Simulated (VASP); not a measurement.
VASP 6.6.1 run: LiH

INCAR

```
LREAL = .FALSE.
SIGMA = 0.1
NELM = 73
LWAVE = .FALSE.
NSW = 0
LASPH = .TRUE.
PREC = Accurate
ISMEAR = 1
ISIF = 2
ENCUT = 520
EDIFF = 1E-7
METAGGA = MBJ
LCHARG = .FALSE.
ISYM = 3
NBANDS = 9
IBRION = -1
```

KPOINTS

```
KPOINTS created by Atomic Simulation Environment
0
Gamma
10 10 10
0 0 0
```

POSCAR

```
Li H
 1.0000000000000000
     0.0003000000000000    1.9814000000000001    1.9413000000000000
     1.9904999999999999   -0.0103000000000000    1.9519000000000000
     1.9797000000000000    1.9812000000000001    0.0005000000000000
 Li  H
   1   1
Cartesian
  0.0363004200000000  1.9380382399999998  1.9269129199999999
  1.9737682500000000  1.9680274200000001  1.9501473100000000
```

The recommended PBE PAW datasets give the neutral cell 4 valence electrons.

Command

```
mpirun -np 1 vasp_std
```

OSZICAR

```
N       E                     dE             d eps       ncg     rms          rms(c)
DAV:   1     0.209448334042E+01    0.20945E+01   -0.14490E+03  9232   0.405E+02
DAV:   2    -0.244370016889E+01   -0.45382E+01   -0.44825E+01 12891   0.543E+01
DAV:   3    -0.251212565538E+01   -0.68425E-01   -0.68392E-01 11043   0.544E+00
DAV:   4    -0.251253713551E+01   -0.41148E-03   -0.41143E-03 12625   0.351E-01
DAV:   5    -0.251253893842E+01   -0.18029E-05   -0.18031E-05 11095   0.159E-02
```

Standard output (part)

```
POSCAR found type information on POSCAR LiH
 POSCAR found :  2 types and       2 ions
 LDA part: xc-table for (None), standard interpolation
 POSCAR, INCAR and KPOINTS ok, starting setup
 WAVECAR not read
 entering main loop
|                     _     ____    _    _    _____     _                     |
|                    | |   | |_) | | |  | | | |  __    | |                    |
|                    |_|   |  _ <  | |  | | | | |_ |   |_|                    |
|                     _    | |_) | | |__| | | |__| |    _                     |
|     internal error in CHECK_FULL_KPOINTS: KPOINTS_FULL not properly         |
|     initialised                                                             |
|     If you are not a developer, you should not encounter this problem.      |
|     Please submit a bug report.                                             |
```

VASP stopped with an error.

The run took about 8.5 s on one core of a shared host (Intel Xeon 6975P-C) and held 0.18 GiB at most.
